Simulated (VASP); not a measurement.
```yaml
crystal:
  lattice:
    - [0.00000, 2.91387, 2.91387]
    - [2.91387, 0.00000, 2.91387]
    - [2.91387, 2.91387, 0.00000]
  atoms:
    - { symbol: As, position: [0.00000, 0.00000, 0.00000] }
    - { symbol: Co, position: [0.50000, 0.50000, 0.50000], spin: 3.0 }
    - { symbol: Co, position: [0.25000, 0.25000, 0.25000], spin: 3.0 }
    - { symbol: Co, position: [0.75000, 0.75000, 0.75000], spin: 3.0 }
```

The base run (VASP): PBE GGA, plane waves, VASP's PBE PAW potentials (set 64). Run with 400 eV cut-off, 6×6×6 Γ-centred mesh, Gaussian smearing of 0.050 eV, potentials As Co.

One setting is varied; ΔE counts from the base run. The base run took about 70 core-seconds. Times come from single runs on busy shared machines, so they are rough: good to a factor of about 2.

Pressures at a finite cut-off, here 400 eV, hold a Pulay part, which wasn't tested here.

```csv
setting,cost over the base run,electronic steps,bands,ΔE (meV/atom),pressure (GPa)
"ISPIN = 1, the spin start removed",…,16,20,162.0,…
MAGMOM = 0.0 3.0 -3.0 3.0,about 1/2,16,22,111.6,-12.10
MAGMOM = 0.0 5.0 5.0 5.0,within a factor of 2,16,28,0.0,-7.23
NUPDOWN = 9,within a factor of 2,17,25,1263.5,22.85
MAGMOM = 0 0 0 0,within a factor of 2,18,20,162.0,-16.25
MAGMOM = 0.0 0.6 0.6 0.6,within a factor of 2,17,21,0.0,-7.37
NUPDOWN = 7,within a factor of 2,17,25,388.2,5.80
NUPDOWN = 2,within a factor of 2,21,25,108.3,-13.92
NUPDOWN = 1,within a factor of 2,23,25,149.1,-15.81
NUPDOWN = 0,within a factor of 2,23,25,162.0,-16.26
base run,reference,15,25,0.0,-7.29
```

Question: Fill in the missing entries.

Answer: 
- ISPIN = 1, the spin start removed, cost over the base run: about 1/3
- ISPIN = 1, the spin start removed, pressure (GPa): -16.21

Left out are runs that failed, have no time on record or changed the cell.

The structure was generated: Co3As was put into the D03 type (Fm-3m), which need not be its known phase. The cell was not relaxed at this level.
